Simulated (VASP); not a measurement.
Computed with AM05 GGA, VASP's PBE PAW potentials (set 64) (plane waves; VASP).

VASP ran on this input.

### KPOINTS
```
Automatic mesh
0
Gamma
10 10 10
0 0 0
```

INCAR:
```
SYSTEM  =  HgSe
PREC  =  Accurate; ENCUT  =  520; LREAL  =  .False.
LASPH  =  .True.
EDIFF  =  1E-7; NELM  =  100; ALGO  =  Normal
LMAXMIX  =  6
ISMEAR  =  1; SIGMA  =  0.1
GGA  =  AM
ISIF  =  2
LWAVE  =  .False.; LCHARG  =  .False.
```

**POSCAR**
```
HgSe
1
    0.0000000000     3.0206117125     3.0206117125
    3.0206117125     0.0000000000     3.0206117125
    3.0206117125     3.0206117125     0.0000000000
Hg Se
1 1
Direct
  0.0000000000   0.0000000000   0.0000000000
  0.2500000000   0.2500000000   0.2500000000
```

POTCAR, in this order: Hg Se (PBE.64 set). Program: vasp_std.

Unless said otherwise, spin-orbit coupling is left out, though it shifts the bands of the heavy elements here.

Problem. What does the run give for the energy per atom (σ→0), pressure, band gap (on the k-mesh)?

Solution. 
```
Property                                                    Result
------------------------  ----------------------------------------
energy per atom (σ→0)                               -2.133 eV/atom
band gap (on the k-mesh)  none (metal, semimetal or under 0.01 eV)
pressure                                                 34.7 kbar
```

File OSZICAR:
```
...
DAV:   8    -0.426664858225E+01    0.15403E-02   -0.19383E-02  1267   0.205E+00    0.239E-01
DAV:   9    -0.426647734289E+01    0.17124E-03   -0.22131E-03  1417   0.761E-01    0.975E-02
DAV:  10    -0.426648675704E+01   -0.94141E-05   -0.17953E-04  1282   0.194E-01    0.290E-02
DAV:  11    -0.426650857238E+01   -0.21815E-04   -0.70289E-05  1252   0.946E-02    0.177E-02
DAV:  12    -0.426650596818E+01    0.26042E-05   -0.13541E-05  1457   0.600E-02    0.593E-03
DAV:  13    -0.426650652729E+01   -0.55911E-06   -0.19784E-06  1242   0.101E-02    0.213E-03
DAV:  14    -0.426650652792E+01   -0.62096E-09   -0.28570E-07  1393   0.609E-03
   1 F= -.42665065E+01 E0= -.42665786E+01  d E =0.216205E-03
```

The compound is HgSe in the zinc blende structure. This cell is one point of a volume scan, at 0.94 of the reference volume.
